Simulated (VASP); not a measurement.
```yaml
crystal:
  lattice:
    - [0.00000, 3.18407, 3.18407]
    - [3.18407, 0.00000, 3.18407]
    - [3.18407, 3.18407, 0.00000]
  atoms:
    - { symbol: Sn, position: [0.00000, 0.00000, 0.00000] }
    - { symbol: Te, position: [0.50000, 0.50000, 0.50000] }
```

The numbers are results of r2SCAN meta-GGA, VASP's PBE PAW potentials (set 64) (plane waves; VASP), not measurements. Settings: 480 eV cut-off, 8×8×8 Γ-centred mesh, Gaussian smearing of 0.050 eV, potentials Sn_d Te, no spin–orbit coupling. The gaps are the smallest at the mesh's k-points, here at L. Bands can come closer or cross between these points, and spin–orbit coupling changes gaps this small, so their trend with pressure is not that of the real gap.

Each relaxation starts from this cell, which is itself under a pressure of 0.13 GPa at this level; other phases were not tried.

### Question
The cell is relaxed at 1 GPa. What happens?

### Answer
The volume per atom goes from 32.28 to 31.68 Å³ (-1.9 %), and the cell becomes a = b = c = 6.3283 Å, α = β = γ = 90.00°, space group Fm-3m. The gap on the mesh goes from 0.13 to 0.07 eV.

### Question
The cell is relaxed at 5 GPa. What happens?

### Answer
The volume per atom goes from 32.28 to 29.48 Å³ (-8.7 %), and the cell becomes a = b = c = 6.1786 Å, α = β = γ = 90.00°, space group Fm-3m. The gap on the mesh goes from 0.13 to 0.08 eV.

Failed runs are left out, and for metals the shear rows, which the mesh's noise covers.

The compound is SnTe in the rock salt structure, which distorts at low temperature.
